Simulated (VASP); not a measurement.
Calculation: LDA (Ceperley-Alder, Perdew-Zunger), VASP's LDA PAW potentials (set 64) (plane waves; VASP).

The input files of a VASP run:

KPOINTS:
```
kpoints
0
gamma
  14 14 8
0 0 0
```

POSCAR:
```
TiS2
1
    3.3084806577     0.0000000000     0.0000000000
   -1.6542403288     2.8652286372     0.0000000000
    0.0000000000     0.0000000000     5.4553007375
Ti S
1 2
Direct
  0.0000000000   0.0000000000   0.0000000000
  0.3333330000   0.6666670000   0.2500000000
  0.6666670000   0.3333330000   0.7500000000
```

INCAR:
```
! general
SYSTEM  = TiS2
PREC    = Normal
ENCUT   = 400
LREAL   = .False.
LASPH   = .True.

! electronic loop
EDIFF   = 1E-5
NELM    = 100
NELMIN  = 4
ALGO    = Fast
LMAXMIX = 4

! smearing
ISMEAR  = 1
SIGMA   = 0.1

! ions
IBRION  = 2
NSW     = 20
ISIF    = 2
EDIFFG  = -0.03

! output
LWAVE   = .False.
LCHARG  = .False.
```

POTCAR, in this order: Ti_sv S (LDA.64 set). Program: vasp_std.

What VASP printed:

**OUTCAR**
```
 ion  position               nearest neighbor table
   1  0.000  0.000  0.000-   2 2.35   3 2.35   3 2.35   2 2.35   3 2.35   2 2.35
   2  0.333  0.667  0.250-   1 2.35   1 2.35   1 2.35
   3  0.667  0.333  0.750-   1 2.35   1 2.35   1 2.35
  LATTYP: Found a hexagonal cell.
 ALAT       =     3.3084806577
 C/A-ratio  =     1.6488839748
 Subroutine PRICEL returns:
 Original cell was already a primitive cell.
 Subroutine GETGRP returns: Found 12 space group operations
The static configuration has the point symmetry D_3d.
The dynamic configuration has the point symmetry D_3d.
 Subroutine INISYM returns: Found 12 space group operations
 Subroutine IBZKPT returns following result:
 Found    168 irreducible k-points:

 Following reciprocal coordinates:
            Coordinates               Weight
  0.000000  0.000000  0.000000      1.000000
  0.071429  0.000000  0.000000      6.000000
  0.142857 -0.000000  0.000000      6.000000
  0.214286  0.000000  0.000000      6.000000
  0.285714 -0.000000  0.000000      6.000000
  0.357143 -0.000000  0.000000      6.000000
  0.428571  0.000000  0.000000      6.000000
  0.500000  0.000000  0.000000      3.000000
  0.071429  0.071429  0.000000      6.000000
  0.142857  0.071429  0.000000     12.000000
  0.214286  0.071429  0.000000     12.000000
  0.285714  0.071429  0.000000     12.000000
  0.357143  0.071429  0.000000     12.000000
  0.428571  0.071429  0.000000     12.000000
  0.142857  0.142857  0.000000      6.000000
  0.214286  0.142857  0.000000     12.000000
  0.285714  0.142857  0.000000     12.000000
  0.357143  0.142857  0.000000     12.000000
  0.428571  0.142857  0.000000      6.000000
  0.214286  0.214286  0.000000      6.000000
  0.285714  0.214286  0.000000     12.000000
  0.357143  0.214286  0.000000     12.000000
  0.285714  0.285714  0.000000      6.000000
  0.357143  0.285714  0.000000      6.000000
  0.000000  0.000000  0.125000      2.000000
  0.071429  0.000000  0.125000      6.000000
  0.000000  0.071429  0.125000      6.000000
  0.142857 -0.000000  0.125000      6.000000
  0.000000  0.142857  0.125000      6.000000
  0.214286  0.000000  0.125000      6.000000
  0.000000  0.214286  0.125000      6.000000
  0.285714 -0.000000  0.125000      6.000000
  0.000000  0.285714  0.125000      6.000000
  0.357143 -0.000000  0.125000      6.000000
  0.000000  0.357143  0.125000      6.000000
  0.428571  0.000000  0.125000      6.000000
  0.000000  0.428571  0.125000      6.000000
  0.500000  0.000000  0.125000      6.000000
  0.071429  0.071429  0.125000     12.000000
  0.142857  0.071429  0.125000     12.000000
   k-points           NKPTS =    168   k-points in BZ     NKDIM =    168   number of bands    NBANDS=     16
   number of dos      NEDOS =    301   number of ions     NIONS =      3
   total plane-waves  NPLWV =   7168
   dimension x,y,z NGX =    16 NGY =   16 NGZ =   28
   dimension x,y,z NGXF=    32 NGYF=   32 NGZF=   56
   ions per type =               1   2
   PREC   = normal    normal or accurate (medium, high low for compatibility)
   ISTART =      0    job   : 0-new  1-cont  2-samecut
   ICHARG =      2    charge: 1-file 2-atom 10-const
   ISPIN  =      1    spin polarized calculation?
   LNONCOLLINEAR =      F non collinear calculations
   LSORBIT =      F    spin-orbit coupling
   INIWAV =      1    electr: 0-lowe 1-rand  2-diag
   ENCUT  =  400.0 eV  29.40 Ry    5.42 a.u.   5.40  5.40  8.90*2*pi/ulx,y,z
   NELM   =    100;   NELMIN=  4; NELMDL= -5     # of ELM steps
   EDIFF  = 0.1E-04   stopping-criterion for ELM
   LREAL  =      F    real-space projection
...
```

**OSZICAR**
```
       N       E                     dE             d eps       ncg     rms          rms(c)
DAV:   1     0.183589739541E+03    0.18359E+03   -0.10483E+04  5376   0.128E+03
DAV:   2    -0.779075058584E+01   -0.19138E+03   -0.18955E+03  5992   0.354E+02
DAV:   3    -0.247479149311E+02   -0.16957E+02   -0.16537E+02  8096   0.987E+01
DAV:   4    -0.251852415316E+02   -0.43733E+00   -0.43714E+00  7048   0.162E+01
DAV:   5    -0.251999695723E+02   -0.14728E-01   -0.14728E-01  8552   0.257E+00    0.163E+01
RMM:   6    -0.224867291847E+02    0.27132E+01   -0.17595E+01  6925   0.357E+01    0.674E+00
RMM:   7    -0.219178041655E+02    0.56893E+00   -0.19894E+00  6525   0.148E+01    0.561E+00
RMM:   8    -0.220228243013E+02   -0.10502E+00   -0.24250E+00  7117   0.103E+01    0.234E+00
RMM:   9    -0.219794375822E+02    0.43387E-01   -0.68120E-01  6511   0.912E+00    0.217E+00
RMM:  10    -0.219689074488E+02    0.10530E-01   -0.28320E-01  7326   0.356E+00    0.611E-01
RMM:  11    -0.219599179529E+02    0.89895E-02   -0.13608E-01  7338   0.223E+00    0.246E-01
RMM:  12    -0.219667830443E+02   -0.68651E-02   -0.69928E-02  8351   0.128E+00    0.413E-01
RMM:  13    -0.219695549047E+02   -0.27719E-02   -0.30090E-02  8055   0.775E-01    0.627E-01
RMM:  14    -0.219701610958E+02   -0.60619E-03   -0.80225E-03  8132   0.440E-01    0.651E-01
RMM:  15    -0.219720210471E+02   -0.18600E-02   -0.55853E-03  7702   0.390E-01    0.767E-01
RMM:  16    -0.219834366649E+02   -0.11416E-01   -0.27714E-02  8191   0.827E-01    0.109E+00
RMM:  17    -0.219746783168E+02    0.87583E-02   -0.10100E-02  7791   0.517E-01    0.857E-01
RMM:  18    -0.219733862603E+02    0.12921E-02   -0.18576E-03  6988   0.256E-01    0.810E-01
RMM:  19    -0.219711792789E+02    0.22070E-02   -0.26941E-03  7629   0.323E-01    0.697E-01
RMM:  20    -0.219709201821E+02    0.25910E-03   -0.42838E-04  6976   0.142E-01    0.659E-01
RMM:  21    -0.219707421996E+02    0.17798E-03   -0.13621E-04  6831   0.798E-02    0.640E-01
RMM:  22    -0.219707256733E+02    0.16526E-04   -0.39616E-05  5047   0.550E-02    0.619E-01
RMM:  23    -0.219704836392E+02    0.24203E-03   -0.13637E-04  6098   0.115E-01    0.533E-01
RMM:  24    -0.219703313407E+02    0.15230E-03   -0.50339E-05  5743   0.549E-02    0.502E-01
RMM:  25    -0.219694699525E+02    0.86139E-03   -0.14631E-03  8327   0.296E-01    0.287E-01
RMM:  26    -0.219691967577E+02    0.27319E-03   -0.86527E-04  8072   0.236E-01    0.112E-01
RMM:  27    -0.219691615365E+02    0.35221E-04   -0.23850E-04  7424   0.115E-01    0.289E-02
RMM:  28    -0.219691603839E+02    0.11526E-05   -0.40956E-05  4696   0.464E-02
   1 F= -.21969160E+02 E0= -.21969235E+02  d E =-.219692E+02
       N       E                     dE             d eps       ncg     rms          rms(c)
DAV:   1    -0.220062581475E+02   -0.37097E-01   -0.43998E+00  5528   0.102E+01    0.983E-01
RMM:   2    -0.220178039661E+02   -0.11546E-01   -0.14525E-01  6282   0.301E+00    0.717E-01
RMM:   3    -0.220194139808E+02   -0.16100E-02   -0.32771E-02  6821   0.147E+00    0.360E-01
RMM:   4    -0.220195301717E+02   -0.11619E-03   -0.65413E-03  7388   0.633E-01    0.321E-01
RMM:   5    -0.220194248442E+02    0.10533E-03   -0.26900E-03  6937   0.426E-01    0.563E-02
RMM:   6    -0.220194969375E+02   -0.72093E-04   -0.91364E-04  7961   0.207E-01    0.392E-02
RMM:   7    -0.220195227124E+02   -0.25775E-04   -0.66312E-04  6768   0.144E-01    0.181E-02
RMM:   8    -0.220195214083E+02    0.13042E-05   -0.19629E-04  6236   0.868E-02    0.115E-02
RMM:   9    -0.220195346271E+02   -0.13219E-04   -0.14244E-04  5626   0.524E-02    0.149E-02
RMM:  10    -0.220195365072E+02   -0.18801E-05   -0.29735E-05  4513   0.348E-02
   2 F= -.22019537E+02 E0= -.22019675E+02  d E =-.503761E-01
       N       E                     dE             d eps       ncg     rms          rms(c)
DAV:   1    -0.220221166313E+02   -0.25820E-02   -0.74251E-01  5856   0.416E+00    0.426E-01
RMM:   2    -0.220240191434E+02   -0.19025E-02   -0.23738E-02  6273   0.121E+00    0.287E-01
RMM:   3    -0.220242075013E+02   -0.18836E-03   -0.50779E-03  6743   0.606E-01    0.140E-01
RMM:   4    -0.220242313210E+02   -0.23820E-04   -0.11895E-03  7414   0.264E-01    0.126E-01
RMM:   5    -0.220242180104E+02    0.13311E-04   -0.40370E-04  6836   0.163E-01    0.229E-02
RMM:   6    -0.220242313506E+02   -0.13340E-04   -0.15992E-04  6773   0.854E-02    0.135E-02
RMM:   7    -0.220242371763E+02   -0.58257E-05   -0.10971E-04  5998   0.556E-02    0.111E-02
RMM:   8    -0.220242355750E+02    0.16013E-05   -0.22652E-05  4450   0.336E-02
   3 F= -.22024236E+02 E0= -.22024376E+02  d E =-.550752E-01
```

OUTCAR:
```
------------------------ aborting loop because EDIFF is reached ----------------------------------------
  FORCE on cell =-STRESS in cart. coord.  units (eV):
  Direction    XX          YY          ZZ          XY          YZ          ZX
  --------------------------------------------------------------------------------------
  Total        0.0599224      0.0599224     -0.0817827      0.0000000      0.0000000     -0.0000000
  in kB        1.8564932      1.8564936     -2.5337609      0.0000000      0.0000000     -0.0000000
  external PRESSURE =       0.3930753 kB  Pullay stress =       0.0000000 kB
  volume of cell :       51.71
      direct lattice vectors                 reciprocal lattice vectors
     3.308480658  0.000000000  0.000000000     0.302253543  0.174506144  0.000000000
    -1.654240329  2.865228637  0.000000000     0.000000000  0.349012287  0.000000000
     0.000000000  0.000000000  5.455300737     0.000000000  0.000000000  0.183307951
  FREE ENERGIE OF THE ION-ELECTRON SYSTEM (eV)
  ---------------------------------------------------
  free  energy   TOTEN  =       -22.0242355750 eV

  energy  without entropy=      -22.0246561746  energy(sigma->0) =      -22.02437577

 reached required accuracy - stopping structural energy minimisation
```
(Selected blocks of OUTCAR.)

File CONTCAR:
```
TiS2
   1.00000000000000
     3.3084806577000001    0.0000000000000000    0.0000000000000000
    -1.6542403288000000    2.8652286372000000    0.0000000000000000
     0.0000000000000000    0.0000000000000000    5.4553007375000000
  Ti              S
     1     2
Direct
     0.0000000000000000    0.0000000000000000    0.0000000000000000
     0.3333330000000032    0.6666669999999968    0.2612766504325998
     0.6666669999999968    0.3333330000000032    0.7387233495674002
```

The compound is TiS2 in the 1T layered structure. This run relaxes the ions in a fixed cell. Symmetry was kept, so distortions that lower it aren't found.
